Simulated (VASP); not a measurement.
# LuAs (R3m) in VASP: a series of runs

The runs below take LuAs through single point, with r2SCAN, PBE.

All numbers are computed with VASP 6.6.1; they aren't measurements. Logs are shortened: lines on timing, memory, paths and dates and some standing lists are left out, and cuts for length are marked.

### 1 The cell of the first run

The structure is trigonal, space group R3m (No. 160). The conventional cell has a = 4.426 Å, b = 4.426 Å, c = 11.034 Å, α = 90.00°, β = 90.00°, γ = 120.00°. Around Lu (site symmetry 3m) lie 4 As at 2.72 to 2.73 Å. As (site symmetry 3m) is surrounded by 4 Lu at 2.72 to 2.73 Å.

The cell was built by a generator and needn't be a form met in nature.

### 2 Single point, r2SCAN (epitaxial_111 strain -0.8%)

The input, POSCAR:

```
LuAs
1.0
    0.0369891113      3.1668102114      3.1668102114
    3.1668102114      0.0369891113      3.1668102114
    3.1668102114      3.1668102114      0.0369891113
Lu As
1 1
Direct
    0.0011957738      0.0011957738      0.0011957738
    0.2488042262      0.2488042262      0.2488042262
```

The input, INCAR.step1:

```
SYSTEM = LuAs
PREC = Accurate
ENCUT = 520
ISMEAR = 0
SIGMA = 0.01
LREAL = .False.
LASPH = .True.
NELM = 100
NBANDS = 22
GGA = PE
ALGO = Normal
EDIFF = 1E-4
LWAVE = .True.
LCHARG = .False.
```

The input, INCAR.step2:

```
SYSTEM = LuAs
PREC = Accurate
ENCUT = 520
EDIFF = 1E-6
ISMEAR = 0
SIGMA = 0.01
LREAL = .False.
LASPH = .True.
NELM = 100
ALGO = Normal
ISIF = 2
LWAVE = .False.
LCHARG = .False.
METAGGA = R2SCAN
LMIXTAU = .True.
NBANDS = 22
ISTART = 1
```

The input, KPOINTS:

```
regular mesh
0
Gamma
  8 8 8
  0 0 0
```

Potentials or basis: VASP PAW PBE potentials, release 64 (Lu, As).

Command:

```bash
$ cat potpaw_PBE.64/Lu/POTCAR potpaw_PBE.64/As/POTCAR > POTCAR
$ cp INCAR.step1 INCAR
$ mpirun -np 1 vasp_std > vasp.out
$ cp INCAR.step2 INCAR
$ mpirun -np 1 vasp_std > vasp.out
```

OUTCAR:

```text
SYSTEM = LuAs
   PREC = Accurate
   ENCUT = 520
   EDIFF = 1E-6
   ISMEAR = 0
   LREAL = .False.
   LASPH = .True.
   NELM = 100
   ISIF = 2
   METAGGA = R2SCAN
   ISTART = 1

 ion  position               nearest neighbor table
   1  0.001  0.001  0.001-   2 2.72   2 2.72   2 2.72   2 2.73
   2  0.249  0.249  0.249-   1 2.72   1 2.72   1 2.72   1 2.73

  LATTYP: Found a trigonal (rhomboedric) cell.
 ALAT       =     4.4786986977
 COS(alpha) =     0.5116453411

  Lattice vectors:

 A1 = (   0.0369891113,   3.1668102114,   3.1668102114)
 A2 = (   3.1668102114,   0.0369891113,   3.1668102114)
 A3 = (   3.1668102114,   3.1668102114,   0.0369891113)

Analysis of symmetry for initial positions (statically):
=====================================================================
 Subroutine PRICEL returns:
 Original cell was already a primitive cell.

 Routine SETGRP: Setting up the symmetry group for a
 trigonal (rhombohedral) supercell.

 Subroutine GETGRP returns: Found  6 space group operations
 (whereof  6 operations were pure point group operations)
 out of a pool of 12 trial point group operations.

The static configuration has the point symmetry C_3v.

Analysis of symmetry for dynamics (positions and initial velocities):
=====================================================================
 Subroutine PRICEL returns:
 Original cell was already a primitive cell.

 Routine SETGRP: Setting up the symmetry group for a
 trigonal (rhombohedral) supercell.

 Subroutine GETGRP returns: Found  6 space group operations
 (whereof  6 operations were pure point group operations)
 out of a pool of 12 trial point group operations.

The dynamic configuration has the point symmetry C_3v.

 Subroutine INISYM returns: Found  6 space group operations
 (whereof  6 operations are pure point group operations),
 and found     1 'primitive' translations

----------------------------------------------------------------------------------------

                                     Primitive cell

  volume of cell :      62.4051

  direct lattice vectors                    reciprocal lattice vectors
     0.036989111  3.166810211  3.166810211    -0.160681103  0.158825977  0.158825977
     3.166810211  0.036989111  3.166810211     0.158825977 -0.160681103  0.158825977
     3.166810211  3.166810211  0.036989111     0.158825977  0.158825977 -0.160681103

  length of vectors
     4.478698698  4.478698698  4.478698698     0.276169873  0.276169873  0.276169873

  position of ions in fractional coordinates (direct lattice)
     0.001195774  0.001195774  0.001195774
     0.248804226  0.248804226  0.248804226

  ion indices of the primitive-cell ions
   primitive index   ion index
                 1           1
                 2           2

----------------------------------------------------------------------------------------

 KPOINTS: regular mesh

Automatic generation of k-mesh.
 Grid dimensions read from file:
 generate k-points for:    8    8    8

 Generating k-lattice:

  Cartesian coordinates                     Fractional coordinates (reciprocal lattice)
    -0.020085138  0.019853247  0.019853247     0.125000000  0.000000000  0.000000000
     0.019853247 -0.020085138  0.019853247     0.000000000  0.125000000  0.000000000
     0.019853247  0.019853247 -0.020085138     0.000000000  0.000000000  0.125000000

  Length of vectors
     0.034521234  0.034521234  0.034521234

  Shift w.r.t. Gamma in fractional coordinates (k-lattice)
     0.000000000  0.000000000  0.000000000

 Subroutine IBZKPT returns following result:
 ===========================================

 Found     65 irreducible k-points:

 Following reciprocal coordinates:
            Coordinates               Weight
  0.000000  0.000000  0.000000      1.000000
  0.125000 -0.000000 -0.000000      6.000000
  0.250000 -0.000000 -0.000000      6.000000
  0.375000  0.000000  0.000000      6.000000
  0.500000 -0.000000 -0.000000      3.000000
  0.125000  0.125000 -0.000000      6.000000
[... 16 lines left out ...]
  0.250000  0.125000  0.125000      6.000000
  0.375000  0.125000  0.125000      6.000000
 [... further k-points ...]
   k-points           NKPTS =     65   k-points in BZ     NKDIM =     65   number of bands    NBANDS=     22
   number of dos      NEDOS =    301   number of ions     NIONS =      2
   total plane-waves  NPLWV =  46656
   dimension x,y,z NGX =    36 NGY =   36 NGZ =   36
   dimension x,y,z NGXF=    72 NGYF=   72 NGZF=   72
   ions per type =               1   1
   NGX,Y,Z   is equivalent  to a cutoff of  13.36, 13.36, 13.36 a.u.
   NGXF,Y,Z  is equivalent  to a cutoff of  26.73, 26.73, 26.73 a.u.
 SYSTEM =  LuAs
   PREC   = accura    normal or accurate (medium, high low for compatibility)
   ISTART =      1    job   : 0-new  1-cont  2-samecut
   ICHARG =      0    charge: 1-file 2-atom 10-const
   ISPIN  =      1    spin polarized calculation?
   LNONCOLLINEAR =      F non collinear calculations
   LSORBIT =      F    spin-orbit coupling
   LASPH  =      T    aspherical Exc in radial PAW
   ENCUT  =  520.0 eV  38.22 Ry    6.18 a.u.   8.33  8.33  8.33*2*pi/ulx,y,z
   NELM   =    100;   NELMIN=  2; NELMDL=  0     # of ELM steps
   EDIFF  = 0.1E-05   stopping-criterion for ELM
   LREAL  =      F    real-space projection
   EDIFFG = 0.1E-04   stopping-criterion for IOM
   NSW    =      0    number of steps for IOM
   IBRION =     -1    ionic relax: 0-MD 1-quasi-New 2-CG
   NFREE  =      0    steps in history (QN), initial steepest desc. (CG)
   ISIF   =      2    stress and relaxation
   ISYM   =      2    0-nonsym 1-usesym 2-fastsym
   POTIM  = 0.5000    time-step for ionic-motion
   TEBEG  =    0.0;   TEEND  =   0.0 temperature during run
   PSTRESS=    0.0 pullay stress
   NELECT =      30.0000    total number of electrons
   NUPDOWN=      -1.0000    fix difference up-down
   EMIN   =  10.00;   EMAX   =-10.00  energy-range for DOS
   EFERMI =   0.00;   METHOD = LEGACY
   ISMEAR =     0;   SIGMA  =   0.01  broadening in eV -4-tet -1-fermi 0-gaus
   EFERMI_NEDOS =   21; number of points for ismear=-14 and -15
   IALGO  =     38    algorithm
   IMIX   =      4    mixing-type and parameters
     AMIX     =   0.40;   BMIX     =  1.00
     AMIX_MAG =   1.60;   BMIX_MAG =  1.00
  volume/ion in A,a.u.               =      31.20       210.57
  Fermi-wavevector in a.u.,A,eV,Ry     =   1.282454  2.423487 22.377354  1.644689
  Thomas-Fermi vector in A             =   2.414765
   LORBIT       =      0    0 simple, 1 ext, 2 COOP (PROOUT), +10 PAW based schemes
   METAGGA = R2SCAN    functional components
   LHFCALC =     F    Hartree Fock is set to
   AEXX    =    0.0000 exact exchange contribution
   IVDW    =     0    specifies the selected vdW correction
   LEPSILON=     F    determine dielectric tensor
   LRPA    =     F    only Hartree local field effects (RPA)
 non-spin polarized calculation
 Gauss-broadening in eV      SIGMA  =   0.01
  energy-cutoff  :      520.00
  volume of cell :       62.41
 maximum number of plane-waves:      1699
 NGX is ok and might be reduce to    36
   NGX = 17   NGY = 17   NGZ = 17

 number of electron      30.0000003 magnetization

 Free energy of the ion-electron system (eV)
  ---------------------------------------------------
  ext. energy  EPLUGINS =         0.00000000
  ---------------------------------------------------
  free energy    TOTEN  =       -55.11114444 eV

  energy without entropy =      -55.11114444  energy(sigma->0) =      -55.11114444

 E-fermi :   0.5430     XC(G=0):  -9.5618

 val. band max:        0.4877747664   @ k =   0.5000   0.5000  -0.0000
 cond. band min:       2.4146892948   @ k =   0.5000   0.5000  -0.0000
 fundamental gap:      1.9269145284
 Fermi energy:         0.5429530469

 k-point     1 :       0.0000    0.0000    0.0000
  band No.  band energies     occupation
      1     -56.4425      2.00000
      2     -26.4458      2.00000
      3     -26.4458      2.00000
      4     -26.4429      2.00000
      5      -9.3302      2.00000
      6      -3.6141      2.00000
[... 14 lines left out ...]
     21       8.5666      0.00000
     22       9.7696      0.00000

 k-point     2 :       0.1250   -0.0000   -0.0000
  band No.  band energies     occupation
      1     -56.4424      2.00000
      2     -26.4531      2.00000
      3     -26.4470      2.00000
      4     -26.4442      2.00000
      5      -9.2299      2.00000
      6      -3.6141      2.00000
[... 14 lines left out ...]
     21       8.6753      0.00000
     22       9.2503      0.00000

 k-point     3 :       0.2500   -0.0000   -0.0000
  band No.  band energies     occupation
      1     -56.4420      2.00000
      2     -26.4710      2.00000
      3     -26.4498      2.00000
      4     -26.4468      2.00000
      5      -8.9775      2.00000
      6      -3.6142      2.00000
[... 14 lines left out ...]
     21       8.1918      0.00000
     22       8.6538      0.00000

 k-point     4 :       0.3750    0.0000    0.0000
  band No.  band energies     occupation
      1     -56.4417      2.00000
      2     -26.4888      2.00000
      3     -26.4526      2.00000
      4     -26.4494      2.00000
      5      -8.7085      2.00000
      6      -3.6125      2.00000
[... 14 lines left out ...]
     21       7.1516      0.00000
     22       9.6523      0.00000

 k-point     5 :       0.5000   -0.0000   -0.0000
  band No.  band energies     occupation
      1     -56.4416      2.00000
      2     -26.4962      2.00000
      3     -26.4538      2.00000
      4     -26.4504      2.00000
      5      -8.5916      2.00000
      6      -3.6129      2.00000
[... 417 lines left out ...]
 k-point    22 :       0.1250    0.1250    0.1250
  band No.  band energies     occupation
      1     -56.4424      2.00000
      2     -26.4500      2.00000
      3     -26.4468      2.00000
      4     -26.4468      2.00000
      5      -9.2326      2.00000
      6      -3.6144      2.00000
[... 14 lines left out ...]
     21       8.5887      0.00000
     22       9.1430      0.00000

 k-point    23 :       0.2500    0.1250    0.1250
  band No.  band energies     occupation
      1     -56.4422      2.00000
      2     -26.4599      2.00000
      3     -26.4500      2.00000
      4     -26.4477      2.00000
      5      -9.0822      2.00000
      6      -3.6159      2.00000
[... 14 lines left out ...]
     21       8.9551      0.00000
     22       9.3179      0.00000

 k-point    24 :       0.3750    0.1250    0.1250
  band No.  band energies     occupation
      1     -56.4419      2.00000
      2     -26.4767      2.00000
      3     -26.4536      2.00000
      4     -26.4505      2.00000
      5      -8.8218      2.00000
      6      -3.6194      2.00000
[... 14 lines left out ...]
     21       8.2964      0.00000
     22       9.0044      0.00000

 [... further k-points ...]

------------------------ aborting loop because EDIFF is reached ----------------------------------------

  FORCE on cell =-STRESS in cart. coord.  units (eV):
  Direction    XX          YY          ZZ          XY          YZ          ZX
  --------------------------------------------------------------------------------------
  -------------------------------------------------------------------------------------
  Total        0.2464356      0.2464356      0.2464356     -0.0722499     -0.0722499     -0.0722499
  in kB        6.3269444      6.3269444      6.3269444     -1.8549302     -1.8549302     -1.8549302
  external PRESSURE =       6.3269444 kB  Pullay stress =       0.0000000 kB

 VOLUME and BASIS-vectors are now :
 -----------------------------------------------------------------------------
  energy-cutoff  :      520.00
  volume of cell :       62.41
      direct lattice vectors                 reciprocal lattice vectors
     0.036989111  3.166810211  3.166810211    -0.160681103  0.158825977  0.158825977
     3.166810211  0.036989111  3.166810211     0.158825977 -0.160681103  0.158825977
     3.166810211  3.166810211  0.036989111     0.158825977  0.158825977 -0.160681103

 POSITION                                       TOTAL-FORCE (eV/Angst)
 -----------------------------------------------------------------------------------
      0.00762      0.00762      0.00762         0.007275      0.007275      0.007275
      1.58503      1.58503      1.58503        -0.007275     -0.007275     -0.007275
 -----------------------------------------------------------------------------------
    total drift:                                0.011369      0.011369      0.011369

  FREE ENERGIE OF THE ION-ELECTRON SYSTEM (eV)
  ---------------------------------------------------
  free  energy   TOTEN  =       -55.1111444447 eV

  energy  without entropy=      -55.1111444447  energy(sigma->0) =      -55.11114444
```

Run time: 3.8 min. Hardware: 1 thread of Intel Xeon Platinum 8488C (Sapphire Rapids), shared host; peak memory 0.29 GiB.

What came out:

| Item | Value |
| --- | --- |
| Free energy | -55.1111 eV |
| Pressure | 0.6 GPa |
| Largest force | 0.013 eV/Å |
| Band gap on the k mesh | 1.93 eV, direct |

Forces in eV/Å, atoms in the order of the input:
```
Lu   0.007  0.007  0.007
As  -0.007 -0.007 -0.007
```

Levels at points of the mesh, in eV from the valence-band top:
```tsv
k point	band 13	band 14	band 15	band 16	band 17	band 18
(0.00, 0.00, 0.00)	-0.74	-0.64	-0.64	3.17	4.13	4.13
(0.50, 0.00, 0.00)	-2.17	-0.42	-0.39	3.93	4.44	4.59
(0.50, 0.50, 0.00)	-2.39	-0.08	0.00	1.93	3.65	5.25
(0.50, 0.50, 0.50)	-2.24	-0.34	-0.34	3.92	4.49	4.49
```

Caveat: the PAW data sets were made with another functional, which shifts forces and pressure a little; spin-orbit coupling is left out, which moves the levels of the heavy elements. A k mesh can miss the band edges.

### 3 Single point, PBE (epitaxial_111 strain -0.8%)

The input, INCAR:

```
SYSTEM = LuAs
ALGO = Normal
EDIFF = 1E-6
ENCUT = 520
GGA = PE
ISIF = 2
ISMEAR = -1
LASPH = .True.
LCHARG = .False.
LREAL = .False.
LWAVE = .False.
NBANDS = 22
NELM = 100
PREC = Accurate
SIGMA = 0.02
```

The input, KPOINTS:

```
k-points
0
Gamma
  8 8 8
  0 0 0
```

POSCAR is that of step 2.

Potentials or basis: VASP PAW PBE potentials, release 64 (Lu, As).

Command:

```bash
$ cat potpaw_PBE.64/Lu/POTCAR potpaw_PBE.64/As/POTCAR > POTCAR
$ mpirun -np 1 vasp_std > vasp.out
```

OUTCAR:

```text
SYSTEM = LuAs
   EDIFF = 1E-6
   ENCUT = 520
   GGA = PE
   ISIF = 2
   ISMEAR = -1
   LASPH = .True.
   LREAL = .False.
   NELM = 100
   PREC = Accurate

 ion  position               nearest neighbor table
   1  0.001  0.001  0.001-   2 2.72   2 2.72   2 2.72   2 2.73
   2  0.249  0.249  0.249-   1 2.72   1 2.72   1 2.72   1 2.73

  LATTYP: Found a trigonal (rhomboedric) cell.
 ALAT       =     4.4786986977
 COS(alpha) =     0.5116453411

  Lattice vectors:

 A1 = (   0.0369891113,   3.1668102114,   3.1668102114)
 A2 = (   3.1668102114,   0.0369891113,   3.1668102114)
 A3 = (   3.1668102114,   3.1668102114,   0.0369891113)

Analysis of symmetry for initial positions (statically):
=====================================================================
 Subroutine PRICEL returns:
 Original cell was already a primitive cell.

 Routine SETGRP: Setting up the symmetry group for a
 trigonal (rhombohedral) supercell.

 Subroutine GETGRP returns: Found  6 space group operations
 (whereof  6 operations were pure point group operations)
 out of a pool of 12 trial point group operations.

The static configuration has the point symmetry C_3v.

[... 158 lines left out ...]

  energy without entropy =      -11.03138418  energy(sigma->0) =      -11.03138418

 E-fermi :   1.1841     XC(G=0):  -9.0364

 val. band max:        0.7471972019   @ k =   0.5000   0.5000  -0.0000
 cond. band min:       2.3380956650   @ k =   0.5000   0.5000  -0.0000
 fundamental gap:      1.5908984632
 Fermi energy:         1.1841167704

 k-point     1 :       0.0000    0.0000    0.0000
  band No.  band energies     occupation
      1     -54.6219      2.00000
      2     -25.2868      2.00000
      3     -25.2868      2.00000
      4     -25.2850      2.00000
      5      -8.7479      2.00000
      6      -3.3086      2.00000
[... 589 lines left out ...]
     21       8.0137      0.00000
     22       8.6713      0.00000

 [... further k-points ...]

------------------------ aborting loop because EDIFF is reached ----------------------------------------

  FORCE on cell =-STRESS in cart. coord.  units (eV):
  Direction    XX          YY          ZZ          XY          YZ          ZX
  --------------------------------------------------------------------------------------
  -------------------------------------------------------------------------------------
  Total        0.6283936      0.6283936      0.6283936     -0.0613527     -0.0613527     -0.0613527
  in kB       16.1332668     16.1332668     16.1332668     -1.5751593     -1.5751593     -1.5751593
  external PRESSURE =      16.1332668 kB  Pullay stress =       0.0000000 kB

 VOLUME and BASIS-vectors are now :
 -----------------------------------------------------------------------------
  energy-cutoff  :      520.00
  volume of cell :       62.41
      direct lattice vectors                 reciprocal lattice vectors
     0.036989111  3.166810211  3.166810211    -0.160681103  0.158825977  0.158825977
     3.166810211  0.036989111  3.166810211     0.158825977 -0.160681103  0.158825977
     3.166810211  3.166810211  0.036989111     0.158825977  0.158825977 -0.160681103

 POSITION                                       TOTAL-FORCE (eV/Angst)
 -----------------------------------------------------------------------------------
      0.00762      0.00762      0.00762         0.006661      0.006661      0.006661
      1.58503      1.58503      1.58503        -0.006661     -0.006661     -0.006661
 -----------------------------------------------------------------------------------
    total drift:                               -0.000159     -0.000159     -0.000159

  FREE ENERGIE OF THE ION-ELECTRON SYSTEM (eV)
  ---------------------------------------------------
  free  energy   TOTEN  =       -11.0313841762 eV

  energy  without entropy=      -11.0313841762  energy(sigma->0) =      -11.03138418
```

OSZICAR:

```text
N       E                     dE             d eps       ncg     rms          rms(c)
DAV:   1     0.152041271409E+03    0.15204E+03   -0.12262E+04  3842   0.412E+03
DAV:   2     0.179623315226E+01   -0.15025E+03   -0.14246E+03  3196   0.489E+02
DAV:   3    -0.112420173355E+02   -0.13038E+02   -0.12883E+02  3414   0.881E+01
DAV:   4    -0.118110882232E+02   -0.56907E+00   -0.56683E+00  4288   0.162E+01
DAV:   5    -0.118216926774E+02   -0.10604E-01   -0.10603E-01  3554   0.214E+00    0.593E+00
DAV:   6    -0.110883099367E+02    0.73338E+00   -0.12115E+00  4958   0.237E+01    0.283E+00
DAV:   7    -0.110264292228E+02    0.61881E-01   -0.47200E-01  3854   0.368E+00    0.106E+00
DAV:   8    -0.110303581798E+02   -0.39290E-02   -0.51478E-02  4536   0.273E+00    0.241E-01
DAV:   9    -0.110310260274E+02   -0.66785E-03   -0.26581E-03  4570   0.708E-01    0.136E-01
DAV:  10    -0.110313309022E+02   -0.30487E-03   -0.51654E-04  3790   0.211E-01    0.538E-02
DAV:  11    -0.110313818267E+02   -0.50925E-04   -0.14712E-04  3382   0.703E-02    0.129E-02
DAV:  12    -0.110313850474E+02   -0.32207E-05   -0.14181E-05  4700   0.397E-02    0.556E-03
DAV:  13    -0.110313841762E+02    0.87125E-06   -0.58289E-06  3736   0.238E-02
   1 F= -.11031384E+02 E0= -.11031384E+02  d E =-.232337E-11
```

stdout:

```text
POSCAR found type information on POSCAR LuAs
 POSCAR found :  2 types and       2 ions
 scaLAPACK will be used
 LDA part: xc-table for (Slater+PW92), standard interpolation
 POSCAR, INCAR and KPOINTS ok, starting setup
 FFT: planning ... GRIDC
 FFT: planning ... GRID_SOFT
 FFT: planning ... GRID
 WAVECAR not read
 entering main loop
```

Run time: 74 s. Hardware: 1 thread of Intel Xeon Platinum 8488C (Sapphire Rapids), shared host; peak memory 0.27 GiB.

What came out:

| Property | Result |
| --- | --- |
| Free energy | -11.0314 eV |
| Pressure | 1.6 GPa |
| Largest force | 0.012 eV/Å |
| Band gap on the k mesh | 1.59 eV, direct |

Forces on the atoms (eV/Å):
```
Lu   0.007  0.007  0.007
As  -0.007 -0.007 -0.007
```

Stress tensor (GPa, compression positive):
```
 1.61 -0.16 -0.16
-0.16  1.61 -0.16
-0.16 -0.16  1.61
```

Caveat: spin-orbit coupling is left out, which moves the levels of the heavy elements. A k mesh can miss the band edges.
